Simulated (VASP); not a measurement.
# YP (Pm-3m) in VASP: a series of runs

The runs below take YP through single point, with PBE.

Program: VASP 6.6.1. These are calculated values, not measurements. Logs are shortened: lines on timing, memory, paths and dates and some standing lists are left out, and cuts for length are marked.

**1. The cell of the first run**

It takes space group Pm-3m (No. 221, cubic). The conventional cell has a = 3.402 Å, b = 3.402 Å, c = 3.402 Å, α = 90.00°, β = 90.00°, γ = 90.00°. Y (site symmetry m-3m) has 8 P at 2.95 Å and 6 Y at 3.40 Å within 3.9 Å. Within 3.9 Å of P (site symmetry m-3m) lie 8 Y at 2.95 Å and 6 P at 3.40 Å.

**2. Single point, PBE (19.70 Å³/atom)**

Contents of INCAR:

```
PREC = Accurate ; ENCUT = 500
EDIFF = 1E-6 ; ISMEAR = -1
SIGMA = 0.02 ; LREAL = F
LASPH = T ; NELM = 120
ALGO = Normal ; ISIF = 2
LWAVE = F ; LCHARG = F
GGA = PE ; NBANDS = 15
GGA_COMPAT = F
```

Contents of KPOINTS:

```
regular mesh
0
Gamma
  6 6 6
```

Contents of POSCAR:

```
YP
1.0
    3.4024862078      0.0000000000      0.0000000000
    0.0000000000      3.4024862078      0.0000000000
    0.0000000000      0.0000000000      3.4024862078
Y P
1 1
Direct
    0.0000000000      0.0000000000      0.0000000000
    0.5000000000      0.5000000000      0.5000000000
```

Potentials or basis: VASP PAW PBE potentials, release 64 (Y_sv, P).

Run with:

```
$ cat potpaw_PBE.64/Y_sv/POTCAR potpaw_PBE.64/P/POTCAR > POTCAR
$ mpirun -np 1 vasp_std > vasp.out
```

OUTCAR:

```text
PREC = Accurate
   ENCUT = 500
   EDIFF = 1E-6
   ISMEAR = -1
   LREAL = F
   LASPH = T
   NELM = 120
   ISIF = 2
   GGA = PE

 ion  position               nearest neighbor table
   1  0.000  0.000  0.000-   2 2.95   2 2.95   2 2.95   2 2.95   2 2.95   2 2.95   2 2.95   2 2.95

   2  0.500  0.500  0.500-   1 2.95   1 2.95   1 2.95   1 2.95   1 2.95   1 2.95   1 2.95   1 2.95

  LATTYP: Found a simple cubic cell.
 ALAT       =     3.4024862078

  Lattice vectors:

 A1 = (   3.4024862078,   0.0000000000,   0.0000000000)
 A2 = (   0.0000000000,   3.4024862078,   0.0000000000)
 A3 = (   0.0000000000,   0.0000000000,   3.4024862078)

Analysis of symmetry for initial positions (statically):
=====================================================================
 Subroutine PRICEL returns:
 Original cell was already a primitive cell.

 Routine SETGRP: Setting up the symmetry group for a
 simple cubic supercell.

 Subroutine GETGRP returns: Found 48 space group operations
 (whereof 48 operations were pure point group operations)
 out of a pool of 48 trial point group operations.

The static configuration has the point symmetry O_h .

Analysis of symmetry for dynamics (positions and initial velocities):
=====================================================================
 Subroutine PRICEL returns:
 Original cell was already a primitive cell.

 Routine SETGRP: Setting up the symmetry group for a
 simple cubic supercell.

 Subroutine GETGRP returns: Found 48 space group operations
 (whereof 48 operations were pure point group operations)
 out of a pool of 48 trial point group operations.

The dynamic configuration has the point symmetry O_h .

 Subroutine INISYM returns: Found 48 space group operations
 (whereof 48 operations are pure point group operations),
 and found     1 'primitive' translations

----------------------------------------------------------------------------------------

                                     Primitive cell

  volume of cell :      39.3903

  direct lattice vectors                    reciprocal lattice vectors
     3.402486208  0.000000000  0.000000000     0.293902734  0.000000000  0.000000000
     0.000000000  3.402486208  0.000000000     0.000000000  0.293902734  0.000000000
     0.000000000  0.000000000  3.402486208     0.000000000  0.000000000  0.293902734

  length of vectors
     3.402486208  3.402486208  3.402486208     0.293902734  0.293902734  0.293902734

  position of ions in fractional coordinates (direct lattice)
     0.000000000  0.000000000  0.000000000
     0.500000000  0.500000000  0.500000000

  ion indices of the primitive-cell ions
   primitive index   ion index
                 1           1
                 2           2

----------------------------------------------------------------------------------------

 KPOINTS: regular mesh

Automatic generation of k-mesh.
 Grid dimensions read from file:
 generate k-points for:    6    6    6

 Generating k-lattice:

  Cartesian coordinates                     Fractional coordinates (reciprocal lattice)
     0.048983789  0.000000000  0.000000000     0.166666667  0.000000000  0.000000000
     0.000000000  0.048983789  0.000000000     0.000000000  0.166666667  0.000000000
     0.000000000  0.000000000  0.048983789     0.000000000  0.000000000  0.166666667

  Length of vectors
     0.048983789  0.048983789  0.048983789

  Shift w.r.t. Gamma in fractional coordinates (k-lattice)
     0.000000000  0.000000000  0.000000000

 Subroutine IBZKPT returns following result:
 ===========================================

 Found     20 irreducible k-points:

 Following reciprocal coordinates:
            Coordinates               Weight
  0.000000  0.000000  0.000000      1.000000
  0.166667  0.000000  0.000000      6.000000
  0.333333  0.000000  0.000000      6.000000
  0.500000  0.000000  0.000000      3.000000
  0.166667  0.166667  0.000000     12.000000
  0.333333  0.166667  0.000000     24.000000
[... 12 lines left out ...]
  0.500000  0.500000  0.333333      6.000000
  0.500000  0.500000  0.500000      1.000000
   k-points           NKPTS =     20   k-points in BZ     NKDIM =     20   number of bands    NBANDS=     15
   number of dos      NEDOS =    301   number of ions     NIONS =      2
   total plane-waves  NPLWV =  21952
   dimension x,y,z NGX =    28 NGY =   28 NGZ =   28
   dimension x,y,z NGXF=    56 NGYF=   56 NGZF=   56
   ions per type =               1   1
   NGX,Y,Z   is equivalent  to a cutoff of  13.68, 13.68, 13.68 a.u.
   NGXF,Y,Z  is equivalent  to a cutoff of  27.36, 27.36, 27.36 a.u.
 SYSTEM =  unknown system
   PREC   = accura    normal or accurate (medium, high low for compatibility)
   ISTART =      0    job   : 0-new  1-cont  2-samecut
   ICHARG =      2    charge: 1-file 2-atom 10-const
   ISPIN  =      1    spin polarized calculation?
   LNONCOLLINEAR =      F non collinear calculations
   LSORBIT =      F    spin-orbit coupling
   LASPH  =      T    aspherical Exc in radial PAW
   ENCUT  =  500.0 eV  36.75 Ry    6.06 a.u.   6.20  6.20  6.20*2*pi/ulx,y,z
   NELM   =    120;   NELMIN=  2; NELMDL= -5     # of ELM steps
   EDIFF  = 0.1E-05   stopping-criterion for ELM
   LREAL  =      F    real-space projection
   EDIFFG = 0.1E-04   stopping-criterion for IOM
   NSW    =      0    number of steps for IOM
   IBRION =     -1    ionic relax: 0-MD 1-quasi-New 2-CG
   NFREE  =      0    steps in history (QN), initial steepest desc. (CG)
   ISIF   =      2    stress and relaxation
   ISYM   =      2    0-nonsym 1-usesym 2-fastsym
   POTIM  = 0.5000    time-step for ionic-motion
   TEBEG  =    0.0;   TEEND  =   0.0 temperature during run
   PSTRESS=    0.0 pullay stress
   NELECT =      16.0000    total number of electrons
   NUPDOWN=      -1.0000    fix difference up-down
   EMIN   =  10.00;   EMAX   =-10.00  energy-range for DOS
   EFERMI =   0.00;   METHOD = LEGACY
   ISMEAR =    -1;   SIGMA  =   0.02  broadening in eV -4-tet -1-fermi 0-gaus
   EFERMI_NEDOS =   21; number of points for ismear=-14 and -15
   IALGO  =     38    algorithm
   IMIX   =      4    mixing-type and parameters
     AMIX     =   0.40;   BMIX     =  1.00
     AMIX_MAG =   1.60;   BMIX_MAG =  1.00
  volume/ion in A,a.u.               =      19.70       132.91
  Fermi-wavevector in a.u.,A,eV,Ry     =   1.212416  2.291135 19.999930  1.469953
  Thomas-Fermi vector in A             =   2.347901
   LORBIT       =      0    0 simple, 1 ext, 2 COOP (PROOUT), +10 PAW based schemes
   GGA     = PE    functional components
   LHFCALC =     F    Hartree Fock is set to
   AEXX    =    0.0000 exact exchange contribution
   IVDW    =     0    specifies the selected vdW correction
   LEPSILON=     F    determine dielectric tensor
   LRPA    =     F    only Hartree local field effects (RPA)
 non-spin polarized calculation
  energy-cutoff  :      500.00
  volume of cell :       39.39
 maximum number of plane-waves:      1021
 NGX is ok and might be reduce to    28
   NGX = 13   NGY = 13   NGZ = 13

 number of electron      16.0000001 magnetization

 Free energy of the ion-electron system (eV)
  ---------------------------------------------------
  ext. energy  EPLUGINS =         0.00000000
  ---------------------------------------------------
  free energy    TOTEN  =       -13.94871731 eV

  energy without entropy =      -13.94787497  energy(sigma->0) =      -13.94829614

 E-fermi :   6.3439     XC(G=0): -10.8345

 val. band max:        6.2215288714   @ k =   0.3333   0.3333   0.0000
 cond. band min:       6.3998782667   @ k =   0.5000   0.3333   0.0000
 fundamental gap:      0.1783493954
 Fermi energy:         6.3438756664

 k-point     1 :       0.0000    0.0000    0.0000
  band No.  band energies     occupation
      1     -36.3858      2.00000
      2     -16.1852      2.00000
      3     -16.1852      2.00000
      4     -16.1852      2.00000
      5      -5.2056      2.00000
      6       5.2665      2.00000
      7       5.2665      2.00000
      8       6.5551      0.00005
      9       6.5551      0.00005
     10       6.5551      0.00005
     11      10.4783      0.00000
     12      10.4783      0.00000
     13      10.4783      0.00000
     14      11.1277      0.00000
     15      16.2565      0.00000

 k-point     2 :       0.1667    0.0000    0.0000
  band No.  band energies     occupation
      1     -36.3746      2.00000
      2     -16.3369      2.00000
      3     -16.1712      2.00000
      4     -16.1712      2.00000
      5      -4.8472      2.00000
      6       3.9244      2.00000
      7       5.5039      2.00000
      8       6.1738      1.99959
      9       6.1738      1.99959
     10       7.3334      0.00000
     11      10.6169      0.00000
     12      10.9397      0.00000
     13      10.9397      0.00000
     14      12.3087      0.00000
     15      14.6294      0.00000

 k-point     3 :       0.3333    0.0000    0.0000
  band No.  band energies     occupation
      1     -36.3523      2.00000
      2     -16.6253      2.00000
      3     -16.1431      2.00000
      4     -16.1431      2.00000
      5      -3.9713      2.00000
      6       1.8070      2.00000
      7       5.5420      2.00000
      8       5.5420      2.00000
      9       6.0957      1.99999
     10       9.4861      0.00000
     11      10.9257      0.00000
     12      12.0565      0.00000
     13      12.0565      0.00000
     14      12.4485      0.00000
     15      13.4625      0.00000
[... 271 lines left out ...]
 k-point    19 :       0.5000    0.5000    0.3333
  band No.  band energies     occupation
      1     -36.2678      2.00000
      2     -16.5776      2.00000
      3     -16.5776      2.00000
      4     -16.4403      2.00000
      5      -2.3335      2.00000
      6       2.0303      2.00000
      7       2.0303      2.00000
      8       2.8893      2.00000
      9       8.6009      0.00000
     10       9.9855      0.00000
     11       9.9855      0.00000
     12      12.6672      0.00000
     13      13.5380      0.00000
     14      13.6860      0.00000
     15      14.9396      0.00000

 k-point    20 :       0.5000    0.5000    0.5000
  band No.  band energies     occupation
      1     -36.2575      2.00000
      2     -16.5555      2.00000
      3     -16.5555      2.00000
      4     -16.5555      2.00000
      5      -1.7605      2.00000
      6       1.7251      2.00000
      7       1.7251      2.00000
      8       1.7251      2.00000
      9      10.6876      0.00000
     10      10.6876      0.00000
     11      10.6876      0.00000
     12      12.7107      0.00000
     13      12.7107      0.00000
     14      14.0785      0.00000
     15      14.0785      0.00000

------------------------ aborting loop because EDIFF is reached ----------------------------------------

  FORCE on cell =-STRESS in cart. coord.  units (eV):
  Direction    XX          YY          ZZ          XY          YZ          ZX
  --------------------------------------------------------------------------------------
  -------------------------------------------------------------------------------------
  Total        1.4995836      1.4995836      1.4995836     -0.0000000      0.0000000     -0.0000000
  in kB       60.9947075     60.9947075     60.9947075     -0.0000000      0.0000000     -0.0000000
  external PRESSURE =      60.9947075 kB  Pullay stress =       0.0000000 kB

 VOLUME and BASIS-vectors are now :
 -----------------------------------------------------------------------------
  energy-cutoff  :      500.00
  volume of cell :       39.39
      direct lattice vectors                 reciprocal lattice vectors
     3.402486208  0.000000000  0.000000000     0.293902734  0.000000000  0.000000000
     0.000000000  3.402486208  0.000000000     0.000000000  0.293902734  0.000000000
     0.000000000  0.000000000  3.402486208     0.000000000  0.000000000  0.293902734

 POSITION                                       TOTAL-FORCE (eV/Angst)
 -----------------------------------------------------------------------------------
      0.00000      0.00000      0.00000         0.000000      0.000000      0.000000
      1.70124      1.70124      1.70124         0.000000      0.000000      0.000000
 -----------------------------------------------------------------------------------
    total drift:                               -0.000000      0.000000      0.000000

  FREE ENERGIE OF THE ION-ELECTRON SYSTEM (eV)
  ---------------------------------------------------
  free  energy   TOTEN  =       -13.9487173072 eV

  energy  without entropy=      -13.9478749695  energy(sigma->0) =      -13.94829614
```

It took 7.8 s on 1 thread of Intel Xeon 6975P-C (Granite Rapids), shared host; peak memory 0.16 GiB.

Results:

* Free energy: -13.9487 eV
* Pressure: 6.1 GPa
* Band gap on the k mesh: zero (bands 8 and 9 overlap by 0.46 eV)

Caveat: the cell stands under pressure; the structure was generated, so it needn't be the stable form of YP; semilocal functionals underestimate gaps, and a narrow one can read as zero.

[end of part 1 of 3]

The gap in the log of VASP goes by the Fermi energy; the results here count the filled bands.